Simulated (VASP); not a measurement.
# SmIn (P1) in VASP: single point with PBE+U

Aim: the single point of SmIn with PBE+U.

All numbers are computed with VASP 6.6.1; they aren't measurements. Logs are shortened: lines on timing, memory, paths and dates and some standing lists are left out, and cuts for length are marked.

## (1) The cell of the first run

The typed cell holds 2 atoms: a = 4.519 Å, b = 4.572 Å, c = 4.545 Å, α = 60.26°, β = 60.31°, γ = 60.16°.

## (2) Single point, PBE+U, collinear spin, ferromagnetic start

POSCAR

```
SmIn
1.0
    0.0026680000      3.1866570000      3.2036060000
    3.2352360000     -0.0246150000      3.2308890000
    3.2241610000      3.2028650000     -0.0135400000
Sm In
1 1
Direct
    0.0463370000      0.0100270000      0.9784150000
    0.5244220000      0.4999680000      0.5442640000
```

INCAR.step1

```
SYSTEM = SmIn
  PREC = Accurate
  ENCUT = 520
  EDIFF = 1E-7
  ISMEAR = -1
  SIGMA = 0.0355
  LREAL = .FALSE.
  LASPH = .TRUE.
  NELM = 150
  ALGO = Normal
  ISIF = 2
  LWAVE = .FALSE.
  LCHARG = .TRUE.
  ISPIN = 2
  MAGMOM = 6.47 0.11
  LMAXMIX = 6
  LDAU = .TRUE.
  LDAUTYPE = 1
  LDAUL = 3 -1
  LDAUU = 5.49 0
  LDAUJ = 0.97 0
  LDAUPRINT = 1
  GGA = PE
  NBANDS = 26
```

KPOINTS.step1

```
Automatic mesh
0
Gamma
  5 5 5
  0.5 0 0.5
```

INCAR.step2

```
SYSTEM = SmIn
  PREC = Accurate
  ENCUT = 520
  EDIFF = 1E-7
  ISMEAR = -5
  SIGMA = 0.0355
  LREAL = .FALSE.
  LASPH = .TRUE.
  NELM = 150
  ALGO = Normal
  ISIF = 2
  LWAVE = .FALSE.
  LCHARG = .FALSE.
  ISPIN = 2
  MAGMOM = 6.47 0.11
  LORBIT = 11
  LMAXMIX = 6
  LDAU = .TRUE.
  LDAUTYPE = 1
  LDAUL = 3 -1
  LDAUU = 5.49 0
  LDAUJ = 0.97 0
  LDAUPRINT = 1
  GGA = PE
  NBANDS = 26
  NEDOS = 1001
  ICHARG = 11
```

KPOINTS.step2

```
Automatic mesh
0
G
  8 8 8
  0 0 0
```

Potentials or basis: VASP PAW PBE potentials, release 64 (Sm, In_d).

Launch:

```
> cat potpaw_PBE.64/Sm/POTCAR potpaw_PBE.64/In_d/POTCAR > POTCAR
> cp INCAR.step1 INCAR
> cp KPOINTS.step1 KPOINTS
> mpirun -np 1 vasp_std > vasp.out
> cp INCAR.step2 INCAR
> cp KPOINTS.step2 KPOINTS
> mpirun -np 1 vasp_std > vasp.out
```

OUTCAR:

```text
SYSTEM = SmIn
   PREC = Accurate
   ENCUT = 520
   EDIFF = 1E-7
   ISMEAR = -5
   LREAL = .FALSE.
   LASPH = .TRUE.
   NELM = 150
   ISIF = 2
   ISPIN = 2
   LORBIT = 11
   GGA = PE
   ICHARG = 11

 ion  position               nearest neighbor table
   1  0.046  0.010  0.978-   2 3.05   2 3.07   2 3.13   2 3.34   2 3.36   2 3.41
   2  0.524  0.500  0.544-   1 3.05   1 3.07   1 3.13   1 3.34   1 3.36   1 3.41

  LATTYP: Found a triclinic cell.
 ALAT       =     7.8667183646
 B/A-ratio  =     0.5743964348
 C/A-ratio  =     0.8207677966
 COS(alpha) =     0.0011812449
 COS(beta)  =     0.4128115780
 COS(gamma) =     0.8636130340

  Lattice vectors:

 A1 = (  -3.2379040000,  -3.1620420000,  -6.4344950000)
 A2 = (  -0.0026680000,  -3.1866570000,  -3.2036060000)
 A3 = (  -6.4567290000,   0.0084070000,  -0.0137430000)

Analysis of symmetry for initial positions (statically):
=====================================================================
 Subroutine PRICEL returns:
 Original cell was already a primitive cell.

 Routine SETGRP: Setting up the symmetry group for a
 triclinic supercell.

 Subroutine GETGRP returns: Found  1 space group operations
 (whereof  1 operations were pure point group operations)
 out of a pool of  2 trial point group operations.

The static configuration has the point symmetry C_1 .

Analysis of symmetry for dynamics (positions and initial velocities):
=====================================================================
 Subroutine PRICEL returns:
 Original cell was already a primitive cell.

 Routine SETGRP: Setting up the symmetry group for a
 triclinic supercell.

[... 195 lines left out ...]
  o =  0.0037  v = -0.4386 -0.4463 -0.2621 -0.5515  0.2700  0.0201 -0.4028  0.0000  0.0000  0.0000  0.0000  0.0000  0.0000  0.0000      0.0000  0.0000  0.0000  0.0000  0.0000  0.0000  0.0000  0.0000  0.0000  0.0000  0.0000  0.0000  0.0000  0.0000
  o =  0.4770  v =  0.1800 -0.8910  0.1885  0.2825 -0.1690  0.0317  0.1699  0.0000  0.0000  0.0000  0.0000  0.0000  0.0000  0.0000      0.0000  0.0000  0.0000  0.0000  0.0000  0.0000  0.0000  0.0000  0.0000  0.0000  0.0000  0.0000  0.0000  0.0000
  o =  0.9771  v = -0.5217  0.0295 -0.0862  0.7349 -0.0095 -0.0289 -0.4226  0.0000  0.0000  0.0000  0.0000  0.0000  0.0000  0.0000      0.0000  0.0000  0.0000  0.0000  0.0000  0.0000  0.0000  0.0000  0.0000  0.0000  0.0000  0.0000  0.0000  0.0000
  o =  0.9774  v = -0.3483 -0.0261 -0.5067 -0.0614 -0.5084 -0.3814  0.4622  0.0000  0.0000  0.0000  0.0000  0.0000  0.0000  0.0000      0.0000  0.0000  0.0000  0.0000  0.0000  0.0000  0.0000  0.0000  0.0000  0.0000  0.0000  0.0000  0.0000  0.0000
  o =  0.9830  v =  0.3195  0.0021 -0.5555  0.0358 -0.3676  0.6236 -0.2531  0.0000  0.0000  0.0000  0.0000  0.0000  0.0000  0.0000      0.0000  0.0000  0.0000  0.0000  0.0000  0.0000  0.0000  0.0000  0.0000  0.0000  0.0000  0.0000  0.0000  0.0000
  o =  0.9836  v =  0.2612  0.0142  0.1988 -0.1572 -0.5233 -0.4955 -0.5899  0.0000  0.0000  0.0000  0.0000  0.0000  0.0000  0.0000      0.0000  0.0000  0.0000  0.0000  0.0000  0.0000  0.0000  0.0000  0.0000  0.0000  0.0000  0.0000  0.0000  0.0000
  o =  0.9838  v =  0.4598 -0.0725 -0.5324  0.2150  0.4806 -0.4668 -0.0692  0.0000  0.0000  0.0000  0.0000  0.0000  0.0000  0.0000      0.0000  0.0000  0.0000  0.0000  0.0000  0.0000  0.0000  0.0000  0.0000  0.0000  0.0000  0.0000  0.0000  0.0000

 number of electron      28.9999998 magnetization       6.4207292

 Free energy of the ion-electron system (eV)
  ---------------------------------------------------
  ext. energy  EPLUGINS =         0.00000000
  ---------------------------------------------------
  free energy    TOTEN  =       -11.13424993 eV

  energy without entropy =      -11.13424993  energy(sigma->0) =      -11.13424993

 E-fermi :   3.9637     XC(G=0):  -9.4669

 val. band max:        4.0131389101   @ k =   0.2500   0.0000   0.1250
 cond. band min:       3.8825875649   @ k =   0.5000  -0.2500   0.2500
 fundamental gap:     -0.1305513452
 Fermi energy:         3.9636571848

 spin component 1

 k-point     1 :       0.0000    0.0000    0.0000
  band No.  band energies     occupation
      1     -36.4854      1.00000
      2     -16.0547      1.00000
      3     -15.9660      1.00000
      4     -15.9580      1.00000
      5     -10.3927      1.00000
      6     -10.3850      1.00000
[... 1385 lines left out ...]
     25      10.8266      0.00000
     26      11.1676      0.00000

 [... further k-points ...]

------------------------ aborting loop because EDIFF is reached ----------------------------------------

  FORCE on cell =-STRESS in cart. coord.  units (eV):
  Direction    XX          YY          ZZ          XY          YZ          ZX
  --------------------------------------------------------------------------------------
  -------------------------------------------------------------------------------------
  Total        1.1888025      1.2333366      0.8147742     -0.3010365     -0.0088528      0.2246656
  in kB       28.5313480     29.6001710     19.5546427     -7.2248973     -0.2124680      5.3919909
  external PRESSURE =      25.8953872 kB  Pullay stress =       0.0000000 kB

 VOLUME and BASIS-vectors are now :
 -----------------------------------------------------------------------------
  energy-cutoff  :      520.00
  volume of cell :       66.76
      direct lattice vectors                 reciprocal lattice vectors
     0.002668000  3.186657000  3.203606000    -0.155006066  0.156697920  0.156408445
     3.235236000 -0.024615000  3.230889000     0.154348412 -0.154724593  0.153777464
     3.224161000  3.202865000 -0.013540000     0.155407878  0.155126404 -0.154435118

 POSITION                                       TOTAL-FORCE (eV/Angst)
 -----------------------------------------------------------------------------------
      3.18713      3.28114      0.16759         0.620507      0.526838     -0.350717
      3.37371      3.40205      3.28801        -0.620507     -0.526838      0.350717
 -----------------------------------------------------------------------------------
    total drift:                               -0.002934      0.002645      0.000909

  FREE ENERGIE OF THE ION-ELECTRON SYSTEM (eV)
  ---------------------------------------------------
  free  energy   TOTEN  =       -11.1342499272 eV

  energy  without entropy=      -11.1342499272  energy(sigma->0) =      -11.13424993

 total charge

# of ion       s       p       d       f       tot
--------------------------------------------------
    1        2.044   5.652   0.461   5.382  13.539
    2        1.017   0.653   9.815   0.000  11.485
--------------------------------------------------
tot          3.061   6.305  10.276   5.382  25.023

 magnetization (x)

# of ion       s       p       d       f       tot
--------------------------------------------------
    1       -0.014  -0.083   0.227   5.372   5.501
    2       -0.016   0.168   0.005   0.000   0.157
--------------------------------------------------
tot         -0.030   0.085   0.231   5.372   5.658
```

Run time: 28 min. Hardware: 1 thread of Intel Xeon 6975P-C (Granite Rapids), shared host; peak memory 0.82 GiB.

What came out:

```yaml
Net_moment: 6.42 μB per cell
Site_moments: Sm +5.50; In +0.16 μB
Valence_electrons_inside_the_program's_atomic_spheres: Sm 13.54; In 11.48
```

Eigenvalues of the final occupation matrices:
```csv
site,spin,trace,eigenvalues
site 1 f,1,5.39,0.00 0.48 0.98 0.98 0.98 0.98 0.98
site 1 f,2,0.01,0.00 0.00 0.00 0.00 0.00 0.00 0.00
```

Caveat: the magnetic or orbital state may not be the lowest; spin-orbit coupling is left out, which moves the levels of the heavy elements.
